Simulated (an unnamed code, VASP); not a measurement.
## SiC in two plane-wave programs

Aim: how closely do two programs agree when they are given the same cell, functional and k mesh? The cell is generated by rule, not measured, and may not be a known phase. The cell is taken from a series of runs on this material, whose earlier steps may have relaxed, scaled, displaced or heated it; both programs get it as it stands.

Program: the unnamed code. Level of theory: plane waves, with VASP 6.6.1 beside it; LDA. Results are calculated unless marked as measured.

The structure was built from a prototype and need not be the compound's stable phase.

### Step 1. Starting point

It takes space group Pmma (No. 51, orthorhombic). Conventional cell: a = 2.512 Å, b = 2.636 Å, c = 18.370 Å, α = 90.00°, β = 90.00°, γ = 90.00°. Nearest to Si lie 2 C at 1.88 Å and 2 Si at 2.51 Å. Nearest to Si lie 8 Si at 2.51 to 2.64 Å. Nearest to C lie 2 C at 1.51 Å and 2 Si at 1.88 Å. Nearest to C lie 4 C at 1.51 to 1.60 Å. C has 4 C at 1.52 to 1.60 Å nearest. Farther neighbours are not listed.

Coordinates:

```cif
data_structure
_symmetry_space_group_name_H-M 'P 1'
_symmetry_Int_Tables_number 1
_cell_length_a 2.5120
_cell_length_b 2.6361
_cell_length_c 18.3701
_cell_angle_alpha 90.000
_cell_angle_beta 90.000
_cell_angle_gamma 90.000
_cell_volume 121.65
loop_
_atom_site_label
_atom_site_type_symbol
_atom_site_fract_x
_atom_site_fract_y
_atom_site_fract_z
_atom_site_occupancy
Si1 Si 0.00000 0.00000 0.89935 1
Si2 Si 0.50000 0.00000 0.02327 1
Si3 Si 0.50000 0.50000 0.14691 1
Si4 Si 0.00000 0.50000 0.26976 1
Si5 Si 0.00000 0.00000 0.39340 1
Si6 Si 0.50000 0.00000 0.51731 1
C7 C 0.50000 0.50000 0.59023 1
C8 C 0.00000 0.50000 0.63580 1
C9 C 0.00000 0.00000 0.68485 1
C10 C 0.50000 0.00000 0.73182 1
C11 C 0.50000 0.50000 0.78087 1
C12 C 0.00000 0.50000 0.82644 1
```

### Step 2. VASP: zone-centre phonons, LDA

Second derivatives magnify differences that forces hide, and they need a tight electronic threshold.

Lines of VASP's logs that name or quote its potential files are left out.

Input file INCAR:

```
SYSTEM = SiC
PREC = Accurate
ENCUT = 600
EDIFF = 1E-08
NELM = 120
ISMEAR = 0
SIGMA = 0.02
LREAL = .FALSE.
ALGO = Normal
GGA = CA
NBANDS = 36
LORBIT = 11
LWAVE = .FALSE.
LCHARG = .FALSE.
ISIF = 2
IBRION = 8
LASPH = .TRUE.
GGA_COMPAT = .FALSE.
KPAR = 2
```

Input file POSCAR:

```
SiC
1.0
    2.5120459881      0.0000000000      0.0000000000
    0.0000000000      2.6361289506      0.0000000000
    0.0000000000      0.0000000000     18.3701188788
Si C
6 6
Direct
    0.0000000000      0.0000000000      0.8993518388
    0.5000000000      0.0000000000      0.0232660888
    0.5000000000      0.5000000000      0.1469073732
    0.0000000000      0.5000000000      0.2697592934
    0.0000000000      0.0000000000      0.3934005778
    0.5000000000      0.0000000000      0.5173148279
    0.5000000000      0.5000000000      0.5902300644
    0.0000000000      0.5000000000      0.6357990136
    0.0000000000      0.0000000000      0.6848481157
    0.5000000000      0.0000000000      0.7318185510
    0.5000000000      0.5000000000      0.7808676531
    0.0000000000      0.5000000000      0.8264366023
```

Input file KPOINTS:

```
Automatic mesh
0
Gamma
8 8 3
0 0 0
```

Potentials, in the order of the species: Si and C (LDA family, release 64).

Launch:

```sh
mpirun -np 2 vasp_std
```

Numbers of over 12 decimals in the logs are rounded to 6 here.

The program printed:

```text
[banner, memory and clock lines left out]
running    2 mpi-ranks, on    1 nodes
 distrk:  each k-point on    1 cores,    2 groups
 distr:  one band on    1 cores,    1 groups

 POSCAR found type information on POSCAR SiC
 POSCAR found :  2 types and      12 ions
 LDA part: xc-table for (Slater(with rela. corr.)+CA(PZ))
 , standard interpolation
 POSCAR, INCAR and KPOINTS ok, starting setup
 FFT: planning ... GRIDC
 FFT: planning ... GRID_SOFT
 FFT: planning ... GRID
 WAVECAR not read
 entering main loop
       N       E                     dE             d eps       ncg     rms          rms(c)
DAV:   1     0.138941907467E+03    0.13894E+03   -0.23674E+04  3600   0.135E+03
DAV:   2    -0.818202812445E+02   -0.22076E+03   -0.20508E+03  4476   0.219E+02
DAV:   3    -0.964442210507E+02   -0.14624E+02   -0.14392E+02  4616   0.534E+01
DAV:   4    -0.966837603160E+02   -0.23954E+00   -0.23824E+00  4672   0.758E+00
DAV:   5    -0.966891288117E+02   -0.53685E-02   -0.53651E-02  4648   0.106E+00    0.149E+01
DAV:   6    -0.948363106419E+02    0.18528E+01   -0.19457E+01  5148   0.222E+01    0.912E+00
DAV:   7    -0.935852002650E+02    0.12511E+01   -0.13703E+01  5072   0.221E+01    0.720E+00
DAV:   8    -0.921157639778E+02    0.14694E+01   -0.57937E+00  4808   0.106E+01    0.255E+00
DAV:   9    -0.920847162405E+02    0.31048E-01   -0.10119E+00  4296   0.398E+00    0.110E+00
DAV:  10    -0.920713304904E+02    0.13386E-01   -0.66033E-02  4508   0.149E+00    0.641E-01
DAV:  11    -0.920709058723E+02    0.42462E-03   -0.18279E-02  4264   0.623E-01    0.267E-01
DAV:  12    -0.920704879878E+02    0.41788E-03   -0.12712E-03  4592   0.219E-01    0.685E-02
DAV:  13    -0.920705136521E+02   -0.25664E-04   -0.66597E-04  4540   0.132E-01    0.514E-02
DAV:  14    -0.920704748902E+02    0.38762E-04   -0.11461E-04  4916   0.759E-02    0.247E-02
DAV:  15    -0.920704677875E+02    0.71027E-05   -0.20542E-05  4316   0.238E-02    0.973E-03
DAV:  16    -0.920704650527E+02    0.27348E-05   -0.55291E-06  4596   0.138E-02    0.237E-03
DAV:  17    -0.920704652710E+02   -0.21826E-06   -0.16442E-06  4272   0.574E-03    0.230E-03
DAV:  18    -0.920704651455E+02    0.12547E-06   -0.14161E-07  4828   0.240E-03    0.690E-04
DAV:  19    -0.920704651485E+02   -0.30095E-08   -0.40208E-08  4052   0.901E-04
   1 F= -.92070465E+02 E0= -.92070212E+02  d E =-.506273E-03
 Linear response reoptimize wavefunctions to high precision
DAV:   1    -0.920704651466E+02    0.19481E-08   -0.25119E-09  3048   0.316E-04
DAV:   2    -0.920704651466E+02   -0.27285E-11   -0.63264E-10  2312   0.117E-04
 Linear response DOF=          18
 Linear response progress:
  Degree of freedom:   1/ 18
       N       E                     dE             d eps       ncg     rms          rms(c)
RMM:   1    -0.100313713008E-01   -0.10031E-01   -0.76536E-03  9343   0.401E-01
RMM:   2    -0.943723590242E-02    0.59414E-03   -0.38462E-04  7333   0.871E-02    0.620E-02
RMM:   3    -0.935827459184E-02    0.78961E-04   -0.21601E-05  7823   0.192E-02    0.368E-02
RMM:   4    -0.934415214003E-02    0.14122E-04   -0.28517E-05  8068   0.197E-02    0.124E-02
RMM:   5    -0.933113221554E-02    0.13020E-04   -0.31214E-06  8193   0.520E-03    0.450E-03
RMM:   6    -0.933268337241E-02   -0.15512E-05   -0.63696E-07  8187   0.315E-03    0.626E-04
RMM:   7    -0.933310115417E-02   -0.41778E-06   -0.81898E-10  8315   0.525E-04    0.479E-04
RMM:   8    -0.933319695876E-02   -0.95805E-07   -0.94844E-08  8503   0.166E-04    0.293E-04
RMM:   9    -0.933329668852E-02   -0.99730E-07   -0.10849E-07  8279   0.164E-04    0.125E-04
RMM:  10    -0.933338731910E-02   -0.90631E-07   -0.30540E-08  8550   0.647E-05    0.216E-05
RMM:  11    -0.933336685635E-02    0.20463E-07    0.14299E-08  8728   0.262E-05    0.990E-06
RMM:  12    -0.933333310434E-02    0.33752E-07   -0.39063E-09  8924   0.173E-05    0.311E-06
RMM:  13    -0.933332833649E-02    0.47679E-08    0.12959E-09  9249   0.123E-05    0.107E-06
 first order change of Fermi-energy  -0.67316E-04
 force on displaced ion       1 direction 1 :  -4.533   0.000   0.019
 Linear response progress:
  Degree of freedom:   2/ 18
       N       E                     dE             d eps       ncg     rms          rms(c)
RMM:   1    -0.142708880099E-01   -0.14271E-01   -0.34634E-03 10670   0.527E-01
RMM:   2    -0.135047291913E-01    0.76616E-03   -0.99508E-04  7357   0.132E-01    0.133E-01
RMM:   3    -0.134194490333E-01    0.85280E-04   -0.18590E-04  7670   0.503E-02    0.707E-02
RMM:   4    -0.135904063410E-01   -0.17096E-03   -0.15423E-04  7769   0.441E-02    0.147E-02
RMM:   5    -0.135786735210E-01    0.11733E-04   -0.66514E-06  8167   0.776E-03    0.902E-03
RMM:   6    -0.135622208541E-01    0.16453E-04   -0.35523E-06  7856   0.676E-03    0.142E-03
RMM:   7    -0.135661789842E-01   -0.39581E-05   -0.21380E-07  8311   0.996E-04    0.828E-04
RMM:   8    -0.135664992942E-01   -0.32031E-06    0.14988E-08  8507   0.226E-04    0.546E-04
[...]
RMM:  11    -0.147918458568E+00    0.12611E-05   -0.64413E-07  6545   0.357E-04    0.144E-04
RMM:  12    -0.147918091236E+00    0.36733E-06   -0.86062E-07  6656   0.137E-04    0.432E-05
RMM:  13    -0.147918143747E+00   -0.52511E-07   -0.28150E-07  6880   0.676E-05    0.160E-05
RMM:  14    -0.147918138862E+00    0.48850E-08    0.48979E-08  7063   0.456E-05    0.439E-06
[...]
RMM:  14    -0.113482757306E+00   -0.36970E-08    0.44447E-08  9643   0.343E-05    0.646E-07
 first order change of Fermi-energy  -0.60431E-04
 force on displaced ion       8 direction 2 :   0.000 -22.371   0.006
 Linear response progress:
  Degree of freedom:  15/ 18
       N       E                     dE             d eps       ncg     rms          rms(c)
RMM:   1    -0.154568655086E+00   -0.15457E+00    0.14957E-01  8772   0.169E+00
RMM:   2    -0.141093450342E+00    0.13475E-01   -0.10546E-02  5833   0.470E-01    0.183E-01
RMM:   3    -0.141557083523E+00   -0.46363E-03   -0.15990E-03  6223   0.136E-01    0.146E-01
RMM:   4    -0.141175525206E+00    0.38156E-03   -0.16346E-04  6402   0.394E-02    0.918E-02
RMM:   5    -0.141401654562E+00   -0.22613E-03   -0.12073E-04  6069   0.410E-02    0.295E-02
RMM:   6    -0.141499860674E+00   -0.98206E-04   -0.28221E-05  6110   0.175E-02    0.988E-03
RMM:   7    -0.141494763007E+00    0.50977E-05   -0.21315E-06  6388   0.611E-03    0.741E-03
RMM:   8    -0.141486633698E+00    0.81293E-05   -0.14523E-06  6423   0.287E-03    0.298E-03
RMM:   9    -0.141468278895E+00    0.18355E-04   -0.44707E-07  6306   0.220E-03    0.721E-04
RMM:  10    -0.141464402100E+00    0.38768E-05   -0.13995E-06  6500   0.673E-04    0.281E-04
RMM:  11    -0.141464655347E+00   -0.25325E-06   -0.55131E-07  6578   0.199E-04    0.129E-04
RMM:  12    -0.141464748719E+00   -0.93372E-07   -0.30014E-08  6747   0.103E-04    0.286E-05
RMM:  13    -0.141464771053E+00   -0.22334E-07   -0.54020E-08  6838   0.548E-05    0.104E-05
RMM:  14    -0.141464802659E+00   -0.31606E-07   -0.84069E-08  7181   0.401E-05    0.448E-06
RMM:  15    -0.141464805058E+00   -0.23995E-08   -0.30304E-08  7402   0.356E-05    0.211E-06
 first order change of Fermi-energy   0.24071E+00
 force on displaced ion       8 direction 3 :   0.000   0.000 -42.549
 Linear response progress:
  Degree of freedom:  16/ 18
       N       E                     dE             d eps       ncg     rms          rms(c)
RMM:   1    -0.126966914249E+00   -0.12697E+00    0.59624E-02 11052   0.145E+00
RMM:   2    -0.113705657441E+00    0.13261E-01   -0.83063E-03  7670   0.391E-01    0.190E-01
RMM:   3    -0.113920434885E+00   -0.21478E-03   -0.49723E-04  7620   0.105E-01    0.104E-01
RMM:   4    -0.114722923131E+00   -0.80249E-03   -0.75663E-04  7484   0.917E-02    0.140E-02
RMM:   5    -0.114662181664E+00    0.60741E-04   -0.52913E-06  8304   0.172E-02    0.128E-02
RMM:   6    -0.114613767599E+00    0.48414E-04   -0.13763E-05  8315   0.621E-03    0.284E-03
RMM:   7    -0.114610838959E+00    0.29286E-05   -0.29777E-07  8419   0.164E-03    0.740E-04
RMM:   8    -0.114611725740E+00   -0.88678E-06   -0.32109E-07  8506   0.540E-04    0.821E-04
RMM:   9    -0.114611980311E+00   -0.25457E-06   -0.33771E-07  8433   0.322E-04    0.200E-04
RMM:  10    -0.114610300679E+00    0.16796E-05    0.45118E-07  8383   0.174E-04    0.567E-05
RMM:  11    -0.114610110990E+00    0.18969E-06    0.34912E-07  8768   0.667E-05    0.303E-05
RMM:  12    -0.114610149788E+00   -0.38798E-07    0.24910E-07  8926   0.393E-05    0.844E-06
RMM:  13    -0.114610162215E+00   -0.12427E-07    0.22032E-07  9310   0.307E-05    0.235E-06
RMM:  14    -0.114610158465E+00    0.37495E-08    0.13603E-07  9290   0.282E-05    0.114E-06
RMM:  15    -0.114610163163E+00   -0.46976E-08    0.66168E-08  8811   0.275E-05    0.316E-07
 first order change of Fermi-energy   0.79383E-04
 force on displaced ion       9 direction 1 : -38.792   0.000   0.005
 Linear response progress:
  Degree of freedom:  17/ 18
       N       E                     dE             d eps       ncg     rms          rms(c)
RMM:   1    -0.124230777192E+00   -0.12423E+00    0.80154E-02 11195   0.149E+00
RMM:   2    -0.113654464670E+00    0.10576E-01   -0.86747E-03  7603   0.405E-01    0.184E-01
RMM:   3    -0.113807637569E+00   -0.15317E-03   -0.77405E-04  7739   0.108E-01    0.987E-02
RMM:   4    -0.114478001819E+00   -0.67036E-03   -0.59698E-04  7733   0.885E-02    0.152E-02
RMM:   5    -0.114457944614E+00    0.20057E-04   -0.20772E-05  8381   0.171E-02    0.148E-02
RMM:   6    -0.114374638826E+00    0.83306E-04   -0.59351E-06  8260   0.874E-03    0.277E-03
RMM:   7    -0.114370318342E+00    0.43205E-05   -0.74571E-07  8471   0.184E-03    0.803E-04
RMM:   8    -0.114371459898E+00   -0.11416E-05    0.60055E-07  8526   0.538E-04    0.825E-04
RMM:   9    -0.114372190992E+00   -0.73109E-06    0.21534E-07  8386   0.416E-04    0.211E-04
RMM:  10    -0.114370313963E+00    0.18770E-05   -0.87331E-08  8354   0.197E-04    0.607E-05
RMM:  11    -0.114369966032E+00    0.34793E-06   -0.23872E-09  8725   0.822E-05    0.317E-05
RMM:  12    -0.114370033858E+00   -0.67826E-07    0.17958E-08  8934   0.468E-05    0.921E-06
RMM:  13    -0.114370058448E+00   -0.24590E-07    0.15791E-08  9327   0.363E-05    0.299E-06
RMM:  14    -0.114370060001E+00   -0.15536E-08    0.23268E-08  9423   0.334E-05    0.109E-06
 first order change of Fermi-energy   0.51232E-04
 force on displaced ion       9 direction 2 :   0.000 -26.237  -0.002
 Linear response progress:
  Degree of freedom:  18/ 18
       N       E                     dE             d eps       ncg     rms          rms(c)
RMM:   1    -0.150392274682E+00   -0.15039E+00    0.19518E-01  8951   0.165E+00
RMM:   2    -0.142025527349E+00    0.83667E-02   -0.11315E-02  5908   0.472E-01    0.182E-01
RMM:   3    -0.142354665305E+00   -0.32914E-03   -0.13604E-03  6254   0.129E-01    0.127E-01
RMM:   4    -0.142160051431E+00    0.19461E-03   -0.18115E-04  6438   0.415E-02    0.999E-02
RMM:   5    -0.142371616728E+00   -0.21157E-03   -0.14124E-04  6202   0.426E-02    0.272E-02
RMM:   6    -0.142464440429E+00   -0.92824E-04   -0.20730E-05  6198   0.156E-02    0.110E-02
RMM:   7    -0.142459851114E+00    0.45893E-05   -0.59594E-06  6484   0.632E-03    0.816E-03
RMM:   8    -0.142448055283E+00    0.11796E-04   -0.20850E-06  6442   0.357E-03    0.287E-03
RMM:   9    -0.142430784780E+00    0.17271E-04   -0.14718E-06  6301   0.203E-03    0.784E-04
RMM:  10    -0.142425478092E+00    0.53067E-05   -0.19129E-06  6516   0.741E-04    0.222E-04
RMM:  11    -0.142425769112E+00   -0.29102E-06   -0.23876E-07  6569   0.222E-04    0.100E-04
RMM:  12    -0.142426027758E+00   -0.25865E-06    0.38821E-08  6656   0.110E-04    0.268E-05
RMM:  13    -0.142426031103E+00   -0.33455E-08   -0.82208E-08  6920   0.518E-05    0.889E-06
 first order change of Fermi-energy  -0.24485E+00
 force on displaced ion       9 direction 3 :   0.000   0.000 -45.520
 Linear response finished
```

(Continued in part 2 of 3.)

[Lines on the potential files, build, host, timing and source positions are cut from VASP's logs without a mark.]

[Logs are printed without paths, hosts, clocks, repeated set-up lines and the standing remarks that a program may print on its own settings, such as how far it seeks lower states.]

[Hosts, paths, dates, database ids (printed as entryN), source tags and the programs' standing remarks are cut or masked in the printed files.]

[VASP runs that did not converge can be left out without a line of their own.]
